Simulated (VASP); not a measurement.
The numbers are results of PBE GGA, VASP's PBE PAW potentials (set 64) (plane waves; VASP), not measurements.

VASP ran on this input.

### KPOINTS
```
Automatic mesh
0
G
 4 9 1
```

**POSCAR**
```
Ag(211) slab
1
    7.1836338100     0.0000000000     0.0000000000
    0.0000000000     2.9327064093    -0.0000000000
   -0.0000000000    -0.0000000000    30.4495689870
Ag
18
Direct
  0.6666670000   0.2500000000   0.2636720000
  1.0000000000   0.7500000000   0.2914750000
  0.3333330000   0.2500000000   0.3192780000
  0.6666670000   0.7500000000   0.3470820000
  1.0000000000   0.2500000000   0.3748850000
  0.3333330000   0.7500000000   0.4026880000
  0.6666670000   0.2500000000   0.4304920000
  1.0000000000   0.7500000000   0.4582950000
  0.3333330000   0.2500000000   0.4860980000
  0.6666670000   0.7500000000   0.5139020000
  0.0000000000   0.2500000000   0.5417050000
  0.3333330000   0.7500000000   0.5695080000
  0.6666670000   0.2500000000   0.5973120000
  0.0000000000   0.7500000000   0.6251150000
  0.3333330000   0.2500000000   0.6529180000
  0.6666670000   0.7500000000   0.6807220000
  0.0000000000   0.2500000000   0.7085250000
  0.3333330000   0.7500000000   0.7363280000
```

INCAR:
```
ALGO  =  Normal
DIPOL  =  0.5 0.5 0.5
EDIFF  =  1E-5
EDIFFG  =  -0.03
ENCUT  =  400
GGA  =  PE
IBRION  =  2
IDIPOL  =  3
ISIF  =  2
ISMEAR  =  1
LASPH  =  .TRUE.
LCHARG  =  .FALSE.
LDIPOL  =  .TRUE.
LMAXMIX  =  4
LREAL  =  Auto
LWAVE  =  .TRUE.
NELM  =  100
NELMIN  =  4
NSW  =  50
PREC  =  Normal
SIGMA  =  0.1
SYSTEM  =  Ag(211) slab
```

POTCAR, in this order: Ag (PBE.64 set). Program: vasp_std.

What VASP printed:

OSZICAR:
```
       N       E                     dE             d eps       ncg     rms          rms(c)
DAV:   1     0.113618912425E+04    0.11362E+04   -0.83667E+04  3620   0.123E+03
DAV:   2    -0.786953824970E+01   -0.11441E+04   -0.10918E+04  3818   0.297E+02
DAV:   3    -0.499249343089E+02   -0.42055E+02   -0.41098E+02  3840   0.542E+01
DAV:   4    -0.506122030222E+02   -0.68727E+00   -0.68554E+00  3980   0.694E+00
DAV:   5    -0.506273796693E+02   -0.15177E-01   -0.15174E-01  3898   0.103E+00    0.182E+01
DAV:   6    -0.468548229375E+02    0.37726E+01   -0.14131E+01  3786   0.148E+01    0.120E+01
DAV:   7    -0.467460828711E+02    0.10874E+00   -0.34144E-01  3750   0.411E+00    0.690E+00
DAV:   8    -0.467673893353E+02   -0.21306E-01   -0.40729E-01  3728   0.651E+00    0.110E+00
DAV:   9    -0.467050193589E+02    0.62370E-01   -0.29504E-01  3908   0.612E+00    0.194E-01
DAV:  10    -0.467022456316E+02    0.27737E-02   -0.18809E-02  3818   0.116E+00    0.153E-01
DAV:  11    -0.467023654944E+02   -0.11986E-03   -0.31725E-03  3872   0.282E-01    0.652E-02
DAV:  12    -0.467022468966E+02    0.11860E-03   -0.45551E-04  3776   0.194E-01    0.300E-02
DAV:  13    -0.467022511583E+02   -0.42618E-05   -0.84152E-05  3734   0.282E-02
   1 F= -.46702251E+02 E0= -.46702962E+02  d E =-.467023E+02
       N       E                     dE             d eps       ncg     rms          rms(c)
DAV:   1    -0.467126715920E+02   -0.10425E-01   -0.48284E+00  3540   0.569E+00    0.107E-01
DAV:   2    -0.467155618002E+02   -0.28902E-02   -0.29196E-02  3766   0.703E-01    0.104E-01
DAV:   3    -0.467155833341E+02   -0.21534E-04   -0.56178E-04  3850   0.999E-02    0.675E-02
DAV:   4    -0.467156005811E+02   -0.17247E-04   -0.10883E-04  3632   0.554E-02    0.423E-02
DAV:   5    -0.467156864317E+02   -0.85851E-04   -0.10020E-04  3678   0.701E-02    0.125E-02
DAV:   6    -0.467157038172E+02   -0.17386E-04   -0.17706E-05  2262   0.370E-02    0.109E-02
DAV:   7    -0.467157441550E+02   -0.40338E-04   -0.62723E-06  2182   0.101E-02    0.365E-03
DAV:   8    -0.467157877001E+02   -0.43545E-04   -0.28747E-06  2218   0.784E-03    0.215E-03
DAV:   9    -0.467158245901E+02   -0.36890E-04   -0.24293E-06  2170   0.490E-03    0.215E-03
DAV:  10    -0.467158422935E+02   -0.17703E-04   -0.17777E-06  2196   0.269E-03    0.938E-04
DAV:  11    -0.467158467707E+02   -0.44771E-05   -0.77881E-07  2220   0.397E-03
   2 F= -.46715847E+02 E0= -.46716694E+02  d E =-.135956E-01
       N       E                     dE             d eps       ncg     rms          rms(c)
DAV:   1    -0.467143208311E+02    0.15215E-02   -0.43642E+01  3540   0.171E+01    0.351E-01
DAV:   2    -0.467401579245E+02   -0.25837E-01   -0.26765E-01  3740   0.213E+00    0.326E-01
DAV:   3    -0.467400498768E+02    0.10805E-03   -0.52284E-03  3832   0.318E-01    0.202E-01
DAV:   4    -0.467395899843E+02    0.45989E-03   -0.10447E-03  3754   0.196E-01    0.124E-01
DAV:   5    -0.467395626288E+02    0.27355E-04   -0.84290E-04  3666   0.225E-01    0.323E-02
DAV:   6    -0.467395466782E+02    0.15951E-04   -0.15948E-04  3762   0.114E-01    0.284E-02
DAV:   7    -0.467395337955E+02    0.12883E-04   -0.35564E-05  3196   0.225E-02    0.865E-03
DAV:   8    -0.467395338455E+02   -0.49986E-07   -0.43202E-06  2100   0.159E-02
   3 F= -.46739534E+02 E0= -.46740846E+02  d E =-.372827E-01
       N       E                     dE             d eps       ncg     rms          rms(c)
DAV:   1    -0.467362743528E+02    0.32594E-02   -0.97100E+00  3540   0.810E+00    0.169E-01
DAV:   2    -0.467419899359E+02   -0.57156E-02   -0.58953E-02  3736   0.999E-01    0.158E-01
DAV:   3    -0.467419552140E+02    0.34722E-04   -0.11283E-03  3858   0.143E-01    0.100E-01
DAV:   4    -0.467418529104E+02    0.10230E-03   -0.25927E-04  3712   0.917E-02    0.571E-02
DAV:   5    -0.467418536295E+02   -0.71911E-06   -0.17311E-04  3666   0.104E-01    0.154E-02
DAV:   6    -0.467418491148E+02    0.45147E-05   -0.31476E-05  2270   0.516E-02
   4 F= -.46741849E+02 E0= -.46743361E+02  d E =-.395980E-01
       N       E                     dE             d eps       ncg     rms          rms(c)
DAV:   1    -0.467444105165E+02   -0.25569E-02   -0.71690E+00  3540   0.710E+00    0.106E-01
DAV:   2    -0.467483750776E+02   -0.39646E-02   -0.40119E-02  3766   0.836E-01    0.839E-02
DAV:   3    -0.467483161208E+02    0.58957E-04   -0.61886E-04  3888   0.942E-02    0.629E-02
DAV:   4    -0.467482308447E+02    0.85276E-04   -0.16579E-04  3764   0.402E-02    0.217E-02
DAV:   5    -0.467482298221E+02    0.10226E-05   -0.46837E-05  3586   0.318E-02
   5 F= -.46748230E+02 E0= -.46749744E+02  d E =-.638071E-02
       N       E                     dE             d eps       ncg     rms          rms(c)
DAV:   1    -0.467386862309E+02    0.95446E-02   -0.21984E+01  3540   0.124E+01    0.193E-01
DAV:   2    -0.467508629321E+02   -0.12177E-01   -0.12318E-01  3772   0.146E+00    0.146E-01
DAV:   3    -0.467506837051E+02    0.17923E-03   -0.19141E-03  3880   0.164E-01    0.108E-01
DAV:   4    -0.467504333228E+02    0.25038E-03   -0.52607E-04  3714   0.687E-02    0.340E-02
DAV:   5    -0.467504344826E+02   -0.11598E-05   -0.96787E-05  3744   0.313E-02
   6 F= -.46750434E+02 E0= -.46751919E+02  d E =-.858537E-02
       N       E                     dE             d eps       ncg     rms          rms(c)
DAV:   1    -0.467499768194E+02    0.45650E-03   -0.20063E+00  3540   0.376E+00    0.580E-02
DAV:   2    -0.467510715799E+02   -0.10948E-02   -0.11117E-02  3796   0.441E-01    0.464E-02
DAV:   3    -0.467510486879E+02    0.22892E-04   -0.17396E-04  3850   0.522E-02    0.355E-02
DAV:   4    -0.467510204528E+02    0.28235E-04   -0.67628E-05  3782   0.303E-02    0.105E-02
DAV:   5    -0.467510200226E+02    0.43021E-06   -0.14418E-05  2150   0.315E-02
   7 F= -.46751020E+02 E0= -.46752519E+02  d E =-.917091E-02
       N       E                     dE             d eps       ncg     rms          rms(c)
DAV:   1    -0.467515452958E+02   -0.52484E-03   -0.13109E+00  3540   0.305E+00    0.370E-02
DAV:   2    -0.467522386857E+02   -0.69339E-03   -0.70346E-03  3710   0.352E-01    0.359E-02
DAV:   3    -0.467522266786E+02    0.12007E-04   -0.91868E-05  3904   0.334E-02    0.287E-02
DAV:   4    -0.467522045746E+02    0.22104E-04   -0.39988E-05  3356   0.238E-02    0.118E-02
DAV:   5    -0.467522039673E+02    0.60723E-06   -0.16938E-05  2130   0.251E-02
   8 F= -.46752204E+02 E0= -.46753654E+02  d E =-.118394E-02
       N       E                     dE             d eps       ncg     rms          rms(c)
DAV:   1    -0.467509791659E+02    0.12254E-02   -0.35702E+00  3540   0.504E+00    0.627E-02
DAV:   2    -0.467528869967E+02   -0.19078E-02   -0.19234E-02  3726   0.580E-01    0.579E-02
DAV:   3    -0.467528576662E+02    0.29331E-04   -0.25166E-04  3912   0.558E-02    0.448E-02
DAV:   4    -0.467528074564E+02    0.50210E-04   -0.97105E-05  3712   0.401E-02    0.189E-02
DAV:   5    -0.467528062664E+02    0.11901E-05   -0.40683E-05  2812   0.424E-02
   9 F= -.46752806E+02 E0= -.46754178E+02  d E =-.178624E-02
```

File OUTCAR:
```
------------------------ aborting loop because EDIFF is reached ----------------------------------------
  FORCE on cell =-STRESS in cart. coord.  units (eV):
  Direction    XX          YY          ZZ          XY          YZ          ZX
  --------------------------------------------------------------------------------------
  Total       -2.1301470     -4.5353022     -1.2352769      0.0000000      0.0000000      0.1542778
  in kB       -5.3201789    -11.3272084     -3.0851834      0.0000000      0.0000000      0.3853187
  external PRESSURE =      -6.5775236 kB  Pullay stress =       0.0000000 kB
  volume of cell :      641.50
      direct lattice vectors                 reciprocal lattice vectors
     7.183633810  0.000000000  0.000000000     0.139205314  0.000000000  0.000000000
     0.000000000  2.932706409  0.000000000     0.000000000  0.340981967  0.000000000
     0.000000000  0.000000000 30.449568987     0.000000000  0.000000000  0.032841187
 POSITION                                       TOTAL-FORCE (eV/Angst)
 -----------------------------------------------------------------------------------
      4.81067      0.73318      8.12866        -0.013701     -0.000000      0.014296
      7.17841      2.19953      8.87184         0.013759     -0.000000      0.010966
      2.36465      0.73318      9.64999        -0.015992      0.000000     -0.005586
      4.74559      2.19953     10.57610         0.006415     -0.000000      0.001392
      0.01520      0.73318     11.41194        -0.011083      0.000000     -0.011041
      2.40020      2.19953     12.25413         0.006433     -0.000000      0.018241
      4.80672      0.73318     13.09374        -0.012859     -0.000000      0.024654
      0.01592      2.19953     13.95676         0.007126      0.000000      0.009092
      2.40247      0.73318     14.80999        -0.006836      0.000000     -0.023320
      4.78116      2.19953     15.63958         0.006836     -0.000000      0.023320
      7.16771      0.73318     16.49281        -0.007126     -0.000000     -0.009092
      2.37691      2.19953     17.35583         0.012859     -0.000000     -0.024654
      4.78343      0.73318     18.19544        -0.006433     -0.000000     -0.018241
      7.16843      2.19953     19.03763         0.011083     -0.000000      0.011041
      2.43805      0.73318     19.87347        -0.006415     -0.000000     -0.001392
      4.81898      2.19953     20.79958         0.015992     -0.000000      0.005586
      0.00522      0.73318     21.57773        -0.013759      0.000000     -0.010966
      2.37296      2.19953     22.32091         0.013701     -0.000000     -0.014296
 -----------------------------------------------------------------------------------
    total drift:                                0.000000      0.000000      0.000000
  FREE ENERGIE OF THE ION-ELECTRON SYSTEM (eV)
  ---------------------------------------------------
  free  energy   TOTEN  =       -46.7528062664 eV

  energy  without entropy=      -46.7569218610  energy(sigma->0) =      -46.75417813

 reached required accuracy - stopping structural energy minimisation
```
(Selected blocks of OUTCAR.)

### CONTCAR
```
Ag(211) slab
   1.00000000000000
     7.1836338099999999    0.0000000000000000    0.0000000000000000
     0.0000000000000000    2.9327064093000001    0.0000000000000000
     0.0000000000000000    0.0000000000000000   30.4495689869999993
  Ag
    18
Direct
     0.6696711862019527    0.2500000000000000    0.2669549425370346
     0.9992733890222093    0.7500000000000000    0.2913618432622418
     0.3291718328369619    0.2500000000000000    0.3169172179949636
     0.6606107421037741    0.7500000000000000    0.3473316782902085
     0.0021159000458374    0.2500000000000000    0.3747816827737518
     0.3341206265013048    0.7500000000000000    0.4024401832612054
     0.6691208753603327    0.2500000000000000    0.4300139124789066
     0.0022164468948194    0.7500000000000000    0.4583564669377244
     0.3344367956304118    0.2500000000000000    0.4863777159381500
     0.6655632043695883    0.7500000000000000    0.5136222840618502
     0.9977835531051806    0.2500000000000000    0.5416435330622755
     0.3308791246396672    0.7500000000000000    0.5699860875210934
     0.6658793734986953    0.2500000000000000    0.5975598167387945
     0.9978840999541625    0.7500000000000000    0.6252183172262483
     0.3393892578962257    0.2500000000000000    0.6526683217097913
     0.6708281671630381    0.7500000000000000    0.6830827820050364
     0.0007266109777908    0.2500000000000000    0.7086381567377581
     0.3303288137980473    0.7500000000000000    0.7330450574629654
```

The cell is a thin slab with vacuum, built from Ag (fcc): (211) face.
